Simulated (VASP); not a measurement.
Level of theory: PBE GGA, VASP's PBE PAW potentials (set 64) (plane waves; VASP 6.6.1).

VASP input:

**INCAR**
```
SYSTEM = Eu
PREC = Accurate; ENCUT = 420; LREAL = F
LASPH = T
EDIFF = 1E-09; NELM = 100; ALGO = Normal
LMAXMIX = 6
ISMEAR = 0; SIGMA = 0.2
GGA = PE
ISPIN = 2
IBRION = 2; NSW = 50; ISIF = 3
EDIFFG = -0.005
LWAVE = F; LCHARG = F; LORBIT = 11
```

File KPOINTS:
```
Automatic mesh
0
Gamma
15 15 15
0 0 0
```

### POSCAR
```
Eu
1
   -2.2101430000     2.2101430000     2.2101430000
    2.2101430000    -2.2101430000     2.2101430000
    2.2101430000     2.2101430000    -2.2101430000
Eu
1
Direct
  0.0000000000   0.0000000000   0.0000000000
```

POTCAR, in this order: Eu (PBE.64 set). Program: vasp_std. The INCAR's line for the spin-polarised start is left out here.

The run wrote:

File OSZICAR:
```
...
DAV:  15    -0.114333863834E+02    0.11487E-05   -0.82861E-06 14080   0.369E-02    0.583E-02
DAV:  16    -0.114333876342E+02   -0.12508E-05   -0.21885E-06 12496   0.287E-02    0.297E-02
DAV:  17    -0.114333878353E+02   -0.20113E-06   -0.11487E-06 11840   0.219E-02    0.135E-02
DAV:  18    -0.114333878189E+02    0.16382E-07   -0.26951E-07 13760   0.609E-03    0.405E-03
DAV:  19    -0.114333879165E+02   -0.97591E-07   -0.36865E-08 13336   0.290E-03    0.193E-03
DAV:  20    -0.114333879260E+02   -0.95038E-08   -0.27950E-08 13152   0.176E-03    0.149E-03
DAV:  21    -0.114333879260E+02    0.23192E-10   -0.30022E-09 10496   0.995E-04
   1 F= -.11433388E+02 E0= -.11416049E+02  d E =-.114334E+02  mag=     7.3095
       N       E                     dE             d eps       ncg     rms          rms(c)
DAV:   1    -0.150237627398E+02   -0.35904E+01   -0.20535E+01 12056   0.445E+01    0.543E+01
DAV:   2    -0.530895379840E+02   -0.38066E+02   -0.16742E+02  8616   0.353E+02    0.520E+02
DAV:   3    -0.526082356214E+02    0.48130E+00   -0.10099E+01 11376   0.278E+01    0.615E+02
DAV:   4    -0.227764671659E+02    0.29832E+02   -0.15887E+01 10368   0.508E+01    0.445E+02
DAV:   5    -0.138413580815E+02    0.89351E+01   -0.11279E+01 15184   0.353E+01    0.859E+01
DAV:   6    -0.109059099950E+02    0.29354E+01   -0.36694E+00  9568   0.290E+01    0.391E+01
DAV:   7    -0.118858268428E+02   -0.97992E+00   -0.36067E-01 14384   0.936E+00    0.303E+01
DAV:   8    -0.122531152787E+02   -0.36729E+00   -0.10104E-01 11768   0.388E+00    0.200E+01
DAV:   9    -0.120934322007E+02    0.15968E+00   -0.10877E-01 10840   0.663E+00    0.122E+01
DAV:  10    -0.117035184736E+02    0.38991E+00   -0.40345E-01 10288   0.135E+01    0.604E+00
DAV:  11    -0.116375035558E+02    0.66015E-01   -0.57603E-02 14976   0.401E+00    0.544E+00
DAV:  12    -0.116384892914E+02   -0.98574E-03   -0.26595E-03  9632   0.265E-01    0.543E+00
DAV:  13    -0.116361762253E+02    0.23131E-02   -0.35586E-04 14760   0.179E-01    0.542E+00
DAV:  14    -0.116266699990E+02    0.95062E-02   -0.66467E-04 11736   0.661E-01    0.524E+00
DAV:  15    -0.115754779254E+02    0.51192E-01   -0.17318E-02 10240   0.323E+00    0.478E+00
DAV:  16    -0.114672669297E+02    0.10821E+00   -0.16953E-01 10736   0.991E+00    0.458E+00
DAV:  17    -0.114432292695E+02    0.24038E-01   -0.76645E-02 13912   0.590E+00    0.748E+00
DAV:  18    -0.114448806912E+02   -0.16514E-02   -0.44551E-03 13536   0.659E-01    0.637E+00
DAV:  19    -0.114441031313E+02    0.77756E-03   -0.28231E-03 12328   0.100E+00    0.391E+00
DAV:  20    -0.114404771034E+02    0.36260E-02   -0.10144E-02 14016   0.202E+00    0.229E+00
DAV:  21    -0.114402672539E+02    0.20985E-03   -0.34849E-03 12432   0.103E+00    0.177E+00
DAV:  22    -0.114405748094E+02   -0.30756E-03   -0.26854E-03 11864   0.107E+00    0.176E+00
DAV:  23    -0.114406483553E+02   -0.73546E-04   -0.45476E-04 14896   0.312E-01    0.174E+00
DAV:  24    -0.114407107255E+02   -0.62370E-04   -0.17453E-04 13048   0.291E-01    0.185E+00
DAV:  25    -0.114406931032E+02    0.17622E-04   -0.94447E-05 12648   0.200E-01    0.195E+00
DAV:  26    -0.114407266023E+02   -0.33499E-04   -0.19314E-04 11040   0.287E-01    0.200E+00
DAV:  27    -0.114406994933E+02    0.27109E-04   -0.21758E-05 12672   0.905E-02    0.205E+00
DAV:  28    -0.114407036335E+02   -0.41402E-05   -0.11611E-06 14592   0.143E-02    0.210E+00
DAV:  29    -0.114407068248E+02   -0.31913E-05   -0.14405E-06 12944   0.248E-02    0.216E+00
DAV:  30    -0.114407025988E+02    0.42260E-05   -0.16845E-07 13408   0.672E-03    0.221E+00
DAV:  31    -0.114407251101E+02   -0.22511E-04   -0.66899E-06 10456   0.588E-02    0.186E+00
DAV:  32    -0.114407540492E+02   -0.28939E-04   -0.12405E-05 13240   0.598E-02    0.112E+00
DAV:  33    -0.114407498296E+02    0.42196E-05   -0.79977E-06 13832   0.522E-02    0.510E-01
DAV:  34    -0.114407278388E+02    0.21991E-04   -0.23206E-05 10496   0.101E-01    0.185E-01
DAV:  35    -0.114407222741E+02    0.55647E-05   -0.56479E-06 14440   0.423E-02    0.415E-02
DAV:  36    -0.114407193806E+02    0.28935E-05   -0.16557E-06 13368   0.254E-02    0.620E-02
DAV:  37    -0.114407163946E+02    0.29860E-05   -0.50299E-06 10848   0.468E-02    0.363E-02
DAV:  38    -0.114407161235E+02    0.27109E-06   -0.10033E-06 14976   0.175E-02    0.961E-03
DAV:  39    -0.114407161562E+02   -0.32672E-07   -0.96391E-08 13856   0.350E-03    0.398E-03
DAV:  40    -0.114407161641E+02   -0.79181E-08   -0.12094E-08 12816   0.218E-03    0.334E-03
DAV:  41    -0.114407161380E+02    0.26109E-07   -0.87055E-08 10720   0.625E-03    0.476E-03
DAV:  42    -0.114407161310E+02    0.69253E-08   -0.24227E-08 10472   0.338E-03    0.165E-03
DAV:  43    -0.114407161360E+02   -0.49245E-08   -0.19645E-09  7520   0.882E-04    0.579E-04
DAV:  44    -0.114407161342E+02    0.17567E-08   -0.54587E-10  5856   0.393E-04    0.291E-04
DAV:  45    -0.114407161352E+02   -0.10291E-08   -0.45805E-10  5568   0.251E-04    0.326E-04
DAV:  46    -0.114407161357E+02   -0.42292E-09   -0.15319E-10  4416   0.224E-04
   2 F= -.11440716E+02 E0= -.11423728E+02  d E =-.732821E-02  mag=     7.2822
       N       E                     dE             d eps       ncg     rms          rms(c)
DAV:   1    -0.130982233878E+02   -0.16575E+01   -0.94219E+00 11800   0.318E+01    0.370E+01
DAV:   2    -0.320101045425E+02   -0.18912E+02   -0.71876E+01  8384   0.259E+02    0.282E+02
DAV:   3    -0.285155949735E+02    0.34945E+01   -0.45281E+00 11192   0.236E+01    0.244E+02
DAV:   4    -0.100189058747E+02    0.18497E+02   -0.63209E+01  9840   0.903E+01    0.464E+01
DAV:   5    -0.106955668651E+02   -0.67666E+00   -0.49628E+00 14568   0.177E+01    0.488E+01
DAV:   6    -0.108281387726E+02   -0.13257E+00   -0.36857E-01 13536   0.706E+00    0.418E+01
DAV:   7    -0.113675476398E+02   -0.53941E+00   -0.31199E-01 11712   0.865E+00    0.225E+01
DAV:   8    -0.114277801667E+02   -0.60233E-01   -0.27273E-02 13928   0.157E+00    0.146E+01
DAV:   9    -0.114580034961E+02   -0.30223E-01   -0.93551E-03 13648   0.203E+00    0.103E+01
DAV:  10    -0.114698612001E+02   -0.11858E-01   -0.41657E-03 13704   0.951E-01    0.687E+00
DAV:  11    -0.114701015579E+02   -0.24036E-03   -0.19480E-03 14696   0.658E-01    0.468E+00
DAV:  12    -0.114522550231E+02    0.17847E-01   -0.17656E-02  9728   0.322E+00    0.161E+00
DAV:  13    -0.114497120800E+02    0.25429E-02   -0.16740E-03 14840   0.683E-01    0.150E+00
DAV:  14    -0.114449654669E+02    0.47466E-02   -0.39271E-03 10784   0.140E+00    0.101E+00
DAV:  15    -0.114425051577E+02    0.24603E-02   -0.47529E-03 13736   0.142E+00    0.335E-01
DAV:  16    -0.114423690898E+02    0.13607E-03   -0.10388E-03 14816   0.636E-01    0.235E-01
DAV:  17    -0.114423951907E+02   -0.26101E-04   -0.12031E-04 14736   0.104E-01    0.263E-01
DAV:  18    -0.114423963111E+02   -0.11204E-05   -0.70691E-06 13960   0.392E-02    0.203E-01
DAV:  19    -0.114424026618E+02   -0.63507E-05   -0.43633E-05 11368   0.142E-01    0.185E-01
DAV:  20    -0.114423950691E+02    0.75927E-05   -0.46350E-05 11776   0.138E-01    0.103E-01
DAV:  21    -0.114423940213E+02    0.10478E-05   -0.60803E-06 12400   0.490E-02    0.983E-02
DAV:  22    -0.114423947175E+02   -0.69625E-06   -0.24077E-06 12680   0.333E-02    0.826E-02
DAV:  23    -0.114423945731E+02    0.14448E-06   -0.81355E-07 13080   0.174E-02    0.451E-02
DAV:  24    -0.114423946315E+02   -0.58410E-07   -0.10640E-07 14440   0.585E-03    0.365E-02
DAV:  25    -0.114423947098E+02   -0.78304E-07   -0.55618E-08 13184   0.481E-03    0.314E-02
DAV:  26    -0.114423947227E+02   -0.12916E-07   -0.22827E-08 13120   0.369E-03    0.151E-02
DAV:  27    -0.114423947168E+02    0.59263E-08   -0.13179E-08 13848   0.227E-03    0.511E-03
DAV:  28    -0.114423947262E+02   -0.94406E-08   -0.21227E-09 10120   0.862E-04    0.221E-03
DAV:  29    -0.114423947158E+02    0.10391E-07   -0.39442E-09 10408   0.136E-03    0.865E-04
DAV:  30    -0.114423947187E+02   -0.29158E-08   -0.52985E-10  5072   0.431E-04    0.145E-04
DAV:  31    -0.114423947169E+02    0.18372E-08   -0.33462E-10  4856   0.263E-04    0.106E-04
DAV:  32    -0.114423947171E+02   -0.20100E-09   -0.10734E-10  4408   0.132E-04
   3 F= -.11442395E+02 E0= -.11425663E+02  d E =-.900679E-02  mag=     7.2640
```

File OUTCAR:
```
------------------------ aborting loop because EDIFF is reached ----------------------------------------
  FORCE on cell =-STRESS in cart. coord.  units (eV):
  Direction    XX          YY          ZZ          XY          YZ          ZX
  --------------------------------------------------------------------------------------
  Total       -0.0045439     -0.0045439     -0.0045439      0.0000000      0.0000000     -0.0000000
  in kB       -0.1800281     -0.1800281     -0.1800281      0.0000000      0.0000000     -0.0000000
  external PRESSURE =      -0.1800281 kB  Pullay stress =       0.0000000 kB
  volume of cell :       40.44
      direct lattice vectors                 reciprocal lattice vectors
    -2.162278019  2.162278019  2.162278019     0.000000000  0.231237609  0.231237609
     2.162278019 -2.162278019  2.162278019     0.231237609  0.000000000  0.231237609
     2.162278019  2.162278019 -2.162278019     0.231237609  0.231237609  0.000000000
 POSITION                                       TOTAL-FORCE (eV/Angst)
 -----------------------------------------------------------------------------------
      0.00000      0.00000      0.00000         0.000000      0.000000     -0.000000
 -----------------------------------------------------------------------------------
    total drift:                               -0.000000     -0.000000     -0.000000
  FREE ENERGIE OF THE ION-ELECTRON SYSTEM (eV)
  ---------------------------------------------------
  free  energy   TOTEN  =       -11.4423947171 eV

  energy  without entropy=      -11.4089307739  energy(sigma->0) =      -11.42566275

 total charge

# of ion       s       p       d       f       tot
--------------------------------------------------
    1        2.087   5.705   0.315   6.630  14.737

 magnetization (x)

# of ion       s       p       d       f       tot
--------------------------------------------------
    1       -0.003  -0.093   0.134   6.627   6.664

 reached required accuracy - stopping structural energy minimisation
```
(Selected blocks of OUTCAR.)

**CONTCAR**
```
Eu
   1.00000000000000
    -2.1622780193769757    2.1622780193769757    2.1622780193769757
     2.1622780193769757   -2.1622780193769757    2.1622780193769757
     2.1622780193769757    2.1622780193769757   -2.1622780193769757
  Eu
     1
Direct
     0.0000000000000000    0.0000000000000000    0.0000000000000000
```

File OUTCAR:
```
 val. band max:        2.2527281715   @ k =  -0.3333   0.4667   0.2000

 cond. band min:       2.2581959415   @ k =  -0.3333   0.4667   0.2000


 Fermi energy:         2.2530420291

 spin component 1

 k-point     1 :       0.0000    0.0000    0.0000
  band No.  band energies     occupation
      1     -39.3750      1.00000
      2     -17.8959      1.00000
      3     -17.8959      1.00000
      4     -17.8959      1.00000
      5      -2.1774      1.00000
      6       1.6991      0.99996
      7       1.6991      0.99996
      8       1.6991      0.99996
      9       1.8696      0.99665
     10       1.8696      0.99665
     11       1.8696      0.99665
     12       1.9116      0.99212
     13       4.0964      0.00000
     14       4.0964      0.00000
     15       4.0964      0.00000
     16       5.8915      0.00000

 k-point     2 :       0.0667    0.0000    0.0000
  band No.  band energies     occupation
      1     -39.3732      1.00000
      2     -17.9186      1.00000
      3     -17.9030      1.00000
      4     -17.8958      1.00000
      5      -2.0695      1.00000
      6       1.6980      0.99996
      7       1.7010      0.99995
      8       1.7029      0.99995
      9       1.8638      0.99704
     10       1.8664      0.99687
     11       1.8672      0.99682
     12       1.9017      0.99352
     13       4.0188      0.00000
     14       4.0678      0.00000
     15       4.2164      0.00000
     16       5.7692      0.00000

 k-point     3 :       0.1333    0.0000    0.0000
  band No.  band energies     occupation
      1     -39.3681      1.00000
      2     -17.9833      1.00000
      3     -17.9232      1.00000
      4     -17.8960      1.00000
      5      -1.7573      1.00000
      6       1.6944      0.99996
      7       1.7050      0.99995
      8       1.7135      0.99993
      9       1.8470      0.99795
     10       1.8475      0.99793
     11       1.8603      0.99726
...
```

Energy and stress use the plane-wave basis of the starting cell. The run has a spin-polarised start, and its one-atom bcc cell allows only ferromagnetic order, whereas real Eu orders as a spin spiral at low temperature. The result is a metal: the "val. band max" and "cond. band min" are just the mesh's levels next to the Fermi energy, not the edges of a gap.

The structure comes from a computed database's Eu entry; how it stands against other phases isn't given here. This run relaxes it. Symmetry was kept, so distortions that lower it aren't found. The run is one of a series of settings (EDIFF = 1E-09, EDIFFG = -0.005, ENCUT = 420, IBRION = 2, ISIF = 3, NSW = 50, KPOINTS 15×15×15 Γ-centred mesh against the base run), some of them coarse on purpose.
